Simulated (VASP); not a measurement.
All values below come from PBEsol GGA, VASP's PBE PAW potentials (set 64) (plane waves; VASP).

Input for VASP

### INCAR
```
SYSTEM = TiTe
PREC = Accurate; ENCUT = 400; LREAL = .False.
LASPH = .True.
EDIFF = 1E-7; NELM = 100; ALGO = Normal
LMAXMIX = 4
ISMEAR = -5
GGA = PS
ISIF = 2
LWAVE = .False.; LCHARG = .True.; LORBIT = 11
NEDOS = 601
```

File KPOINTS:
```
Automatic mesh
0
Gamma
12 12 12
0 0 0
```

File POSCAR:
```
TiTe
1
    0.0000000000     3.0776188902     3.0776188902
    3.0776188902     0.0000000000     3.0776188902
    3.0776188902     3.0776188902     0.0000000000
Ti Te
1 1
Direct
  0.0000000000   0.0000000000   0.0000000000
  0.2500000000   0.2500000000   0.2500000000
```

POTCAR, in this order: Ti_sv Te (PBE.64 set). Program: vasp_std.

Output

OUTCAR:
```
 ion  position               nearest neighbor table
   1  0.000  0.000  0.000-   2 2.67   2 2.67   2 2.67   2 2.67
   2  0.250  0.250  0.250-   1 2.67   1 2.67   1 2.67   1 2.67
  LATTYP: Found a face centered cubic cell.
 ALAT       =     6.1552377804
 Subroutine PRICEL returns:
 Original cell was already a primitive cell.
 Subroutine GETGRP returns: Found 24 space group operations
The static configuration has the point symmetry T_d .
The dynamic configuration has the point symmetry T_d .
 Subroutine INISYM returns: Found 24 space group operations
 Subroutine IBZKPT returns following result:
 Found     72 irreducible k-points:

 Following reciprocal coordinates:
            Coordinates               Weight
  0.000000  0.000000  0.000000      1.000000
  0.083333  0.000000  0.000000      8.000000
  0.166667  0.000000  0.000000      8.000000
  0.250000  0.000000  0.000000      8.000000
  0.333333  0.000000  0.000000      8.000000
  0.416667  0.000000  0.000000      8.000000
  0.500000  0.000000  0.000000      4.000000
  0.083333  0.083333  0.000000      6.000000
  0.166667  0.083333  0.000000     24.000000
  0.250000  0.083333  0.000000     24.000000
  0.333333  0.083333  0.000000     24.000000
  0.416667  0.083333  0.000000     24.000000
  0.500000  0.083333  0.000000     24.000000
 -0.416667  0.083333  0.000000     24.000000
 -0.333333  0.083333  0.000000     24.000000
 -0.250000  0.083333  0.000000     24.000000
 -0.166667  0.083333  0.000000     24.000000
 -0.083333  0.083333  0.000000     12.000000
  0.166667  0.166667  0.000000      6.000000
  0.250000  0.166667  0.000000     24.000000
  0.333333  0.166667  0.000000     24.000000
  0.416667  0.166667  0.000000     24.000000
  0.500000  0.166667  0.000000     24.000000
 -0.416667  0.166667  0.000000     24.000000
 -0.333333  0.166667  0.000000     24.000000
 -0.250000  0.166667  0.000000     24.000000
 -0.166667  0.166667  0.000000     12.000000
  0.250000  0.250000  0.000000      6.000000
  0.333333  0.250000  0.000000     24.000000
  0.416667  0.250000  0.000000     24.000000
  0.500000  0.250000  0.000000     24.000000
 -0.416667  0.250000  0.000000     24.000000
 -0.333333  0.250000  0.000000     24.000000
 -0.250000  0.250000  0.000000     12.000000
  0.333333  0.333333  0.000000      6.000000
  0.416667  0.333333  0.000000     24.000000
  0.500000  0.333333  0.000000     24.000000
 -0.416667  0.333333  0.000000     24.000000
 -0.333333  0.333333  0.000000     12.000000
  0.416667  0.416667  0.000000      6.000000
   k-points           NKPTS =     72   k-points in BZ     NKDIM =     72   number of bands    NBANDS=     13
   number of dos      NEDOS =    601   number of ions     NIONS =      2
   total plane-waves  NPLWV =  21952
   dimension x,y,z NGX =    28 NGY =   28 NGZ =   28
   dimension x,y,z NGXF=    56 NGYF=   56 NGZF=   56
   ions per type =               1   1
   PREC   = accura    normal or accurate (medium, high low for compatibility)
   ISTART =      0    job   : 0-new  1-cont  2-samecut
   ICHARG =      2    charge: 1-file 2-atom 10-const
   ISPIN  =      1    spin polarized calculation?
   LNONCOLLINEAR =      F non collinear calculations
   LSORBIT =      F    spin-orbit coupling
   INIWAV =      1    electr: 0-lowe 1-rand  2-diag
   ENCUT  =  400.0 eV  29.40 Ry    5.42 a.u.   7.10  7.10  7.10*2*pi/ulx,y,z
   NELM   =    100;   NELMIN=  2; NELMDL= -5     # of ELM steps
   EDIFF  = 0.1E-06   stopping-criterion for ELM
   LREAL  =      F    real-space projection
   NLSPLINE    = F    spline interpolate recip. space projectors
   LMAXMIX     =    4 max onsite mixed and CHGCAR
...
```

OSZICAR:
```
       N       E                     dE             d eps       ncg     rms          rms(c)
DAV:   1     0.112988999499E+03    0.11299E+03   -0.75730E+03  1872   0.110E+03
DAV:   2    -0.382339494875E+01   -0.11681E+03   -0.11454E+03  2002   0.298E+02
DAV:   3    -0.128642144265E+02   -0.90408E+01   -0.89595E+01  3063   0.837E+01
DAV:   4    -0.132059678310E+02   -0.34175E+00   -0.34008E+00  2302   0.146E+01
DAV:   5    -0.132226381048E+02   -0.16670E-01   -0.16737E-01  2898   0.290E+00    0.855E+00
DAV:   6    -0.120557298232E+02    0.11669E+01   -0.13251E+01  2744   0.337E+01    0.439E+00
DAV:   7    -0.118666043426E+02    0.18913E+00   -0.17581E+00  2376   0.139E+01    0.225E+00
DAV:   8    -0.118654709083E+02    0.11334E-02   -0.12600E-01  2260   0.345E+00    0.614E-01
DAV:   9    -0.118587217217E+02    0.67492E-02   -0.27304E-02  2581   0.178E+00    0.143E-01
DAV:  10    -0.118587926020E+02   -0.70880E-04   -0.19544E-03  2445   0.321E-01    0.871E-02
DAV:  11    -0.118588014182E+02   -0.88162E-05   -0.32379E-04  2361   0.195E-01    0.378E-02
DAV:  12    -0.118587908091E+02    0.10609E-04   -0.98664E-05  2581   0.106E-01    0.950E-03
DAV:  13    -0.118587899742E+02    0.83494E-06   -0.39970E-06  2100   0.217E-02    0.316E-03
DAV:  14    -0.118587895086E+02    0.46562E-06   -0.18304E-06  2646   0.117E-02    0.261E-03
DAV:  15    -0.118587895535E+02   -0.44899E-07   -0.87073E-08  1161   0.374E-03
   1 F= -.11858790E+02 E0= -.11858790E+02  d E =0.000000E+00
```

**OUTCAR**
```
------------------------ aborting loop because EDIFF is reached ----------------------------------------
  FORCE on cell =-STRESS in cart. coord.  units (eV):
  Direction    XX          YY          ZZ          XY          YZ          ZX
  --------------------------------------------------------------------------------------
  Total       -0.0122694     -0.0122694     -0.0122694      0.0000000     -0.0000000     -0.0000000
  in kB       -0.3371788     -0.3371788     -0.3371788      0.0000000     -0.0000000     -0.0000000
  external PRESSURE =      -0.3371788 kB  Pullay stress =       0.0000000 kB
  volume of cell :       58.30
      direct lattice vectors                 reciprocal lattice vectors
     0.000000000  3.077618890  3.077618890    -0.162463261  0.162463261  0.162463261
     3.077618890  0.000000000  3.077618890     0.162463261 -0.162463261  0.162463261
     3.077618890  3.077618890  0.000000000     0.162463261  0.162463261 -0.162463261
 POSITION                                       TOTAL-FORCE (eV/Angst)
 -----------------------------------------------------------------------------------
      0.00000      0.00000      0.00000        -0.000000     -0.000000     -0.000000
      1.53881      1.53881      1.53881         0.000000      0.000000      0.000000
 -----------------------------------------------------------------------------------
    total drift:                                0.000000      0.000000     -0.000000
  FREE ENERGIE OF THE ION-ELECTRON SYSTEM (eV)
  ---------------------------------------------------
  free  energy   TOTEN  =       -11.8587895535 eV

  energy  without entropy=      -11.8587895535  energy(sigma->0) =      -11.85878955

 total charge

# of ion       s       p       d       tot
------------------------------------------
    1        2.162   6.075   1.991  10.228
    2        1.340   2.145   0.061   3.546
--------------------------------------------------
tot          3.502   8.219   2.052  13.773
```
(Selected blocks of OUTCAR.)

For a metal the tetrahedron method with Blöchl corrections gives inexact stress and forces.

The structure was generated: TiTe was put into the zinc blende type (F-43m), which need not be its known phase. It was relaxed first, which changed the volume by -28 %. The run is without spin polarisation, so a magnetic state, which the partly filled Ti d shell could favour, was not tried and may lie lower in energy.
